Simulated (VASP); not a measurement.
Level of theory: PBE GGA, VASP's PBE PAW potentials (set 64) (plane waves; VASP).

The input files of a VASP run:

KPOINTS:
```
kpoints
0
gamma
  8 8 6
0 0 0
```

POSCAR:
```
PtTe2
1.0
  2.0438120000  -3.4342140000   0.0000000000
  2.0438120000   3.4342140000   0.0000000000
  0.0000000000   0.0000000000   5.0747030000
Te Pt
2 1
Direct
  0.3333330000   0.6666670000   0.2540000000
  0.6666670000   0.3333330000   0.7460000000
  0.0233520000   0.0233520000   0.0000000000
```

### INCAR
```
# general
SYSTEM  = PtTe2
PREC    = Accurate
ENCUT   = 400
LREAL   = .False.
LASPH   = .True.

# electronic loop
EDIFF   = 1E-6
NELM    = 100
ALGO    = Normal
LMAXMIX = 6

# smearing
ISMEAR  = 1
SIGMA   = 0.1

# functional
GGA     = PE

# ions
ISIF    = 2

# output
LWAVE   = .False.
LCHARG  = .False.
```

POTCAR, in this order: Te Pt (PBE.64 set). Program: vasp_std.

The resulting files:

### OSZICAR
```
       N       E                     dE             d eps       ncg     rms          rms(c)
DAV:   1     0.939190490717E+02    0.93919E+02   -0.80792E+03  3500   0.100E+03
DAV:   2    -0.102621527442E+02   -0.10418E+03   -0.10168E+03  4522   0.198E+02
DAV:   3    -0.136900296108E+02   -0.34279E+01   -0.34046E+01  4113   0.391E+01
DAV:   4    -0.137362020699E+02   -0.46172E-01   -0.46166E-01  4856   0.485E+00
DAV:   5    -0.137366670149E+02   -0.46495E-03   -0.46494E-03  4190   0.377E-01    0.145E+01
DAV:   6    -0.134621060086E+02    0.27456E+00   -0.24172E+00  3532   0.145E+01    0.972E+00
DAV:   7    -0.133693647551E+02    0.92741E-01   -0.58809E-01  3483   0.782E+00    0.405E+00
DAV:   8    -0.133437781396E+02    0.25587E-01   -0.65006E-02  3637   0.239E+00    0.860E-01
DAV:   9    -0.133421760736E+02    0.16021E-02   -0.10277E-02  4043   0.930E-01    0.310E-01
DAV:  10    -0.133423055979E+02   -0.12952E-03   -0.10950E-03  3903   0.255E-01    0.100E-01
DAV:  11    -0.133422937502E+02    0.11848E-04   -0.11837E-04  4253   0.100E-01    0.567E-02
DAV:  12    -0.133422925188E+02    0.12314E-05   -0.90280E-06  3847   0.245E-02    0.373E-02
DAV:  13    -0.133422915189E+02    0.99993E-06   -0.55860E-06  3784   0.187E-02
   1 F= -.13342292E+02 E0= -.13342200E+02  d E =-.273278E-03
```

File OUTCAR:
```
------------------------ aborting loop because EDIFF is reached ----------------------------------------
  FORCE on cell =-STRESS in cart. coord.  units (eV):
  Direction    XX          YY          ZZ          XY          YZ          ZX
  --------------------------------------------------------------------------------------
  Total        3.3201649      5.1819435      3.8155575      0.0000000     -0.4852589      0.0000000
  in kB       74.6726060    116.5451840     85.8142993      0.0000000    -10.9137797      0.0000000
  external PRESSURE =      92.3440298 kB  Pullay stress =       0.0000000 kB
  volume of cell :       71.24
      direct lattice vectors                 reciprocal lattice vectors
     2.043812000 -3.434214000  0.000000000     0.244640897 -0.145593722  0.000000000
     2.043812000  3.434214000  0.000000000     0.244640897  0.145593722  0.000000000
     0.000000000  0.000000000  5.074703000     0.000000000  0.000000000  0.197055867
  FREE ENERGIE OF THE ION-ELECTRON SYSTEM (eV)
  ---------------------------------------------------
  free  energy   TOTEN  =       -13.3422915189 eV

  energy  without entropy=      -13.3420182407  energy(sigma->0) =      -13.34220043
```
(Selected blocks of OUTCAR.)

The compound is PtTe2 in the 1T layered structure. The cell was not relaxed at this level.
